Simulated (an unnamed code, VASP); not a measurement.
## Two plane-wave programs on TaO2

```xyz
3
Lattice="2.9660 0.0000 0.0000 -1.4830 2.5686 0.0000 0.0000 0.0000 32.0000" Properties=species:S:1:pos:R:3 pbc="T T T"
Ta    0.0000    0.0000   16.0000
O     0.0000    1.7124   17.1525
O     0.0000    1.7124   14.8475
```

Alike in both runs: task single point; functional PBE; dispersion D3(BJ); k mesh 18 × 18 × 1; occupations gaussian, width 0.1 eV; no spin polarisation.

```csv
,VASP,unnamed code
version,VASP 6.6.1,unnamed code
potentials or method,"VASP PAW PBE potentials, release 64 (Ta_pv, O)","scalar-relativistic, plane waves, PAW"
plane-wave cutoff (eV),520,420
valence electrons in the cell,23,25
```

|  | VASP | unnamed code | unnamed code less VASP |
| --- | --- | --- | --- |
| gap on the k mesh at the Fermi level (eV) | none | none | - |
| rms of the force components (eV/Å) | 0.460 | 0.416 | -0.0435 |
| work function, face that differs most (eV) | 6.68 | 6.64 | -0.041 |

Atom by atom the forces differ by 0.043 eV/Å (rms over components). A gap of «none» marks a metal or a gap that the smearing closes. The two sets of potentials don't hold the same shells in valence.

Caveats: an odd number of electrons without spin polarisation forces a metal; a magnetic or distorted state may lie lower. Spin-orbit coupling is left out, which matters for the levels of Ta.

Time and hardware:

- unnamed code: 7.5 s of wall time on 1 thread of an Intel Xeon 6975P-C (Granite Rapids), started by `dft run input.yaml --threads 1 --pin off --max-ram 3072MiB --backend cpu --events-out ev --progress --plain --runs-dir out`.

Each time is that of a single run on a host shared with other jobs, which can slow it. A time includes anything else that the run computed. The unnamed code was a development build.
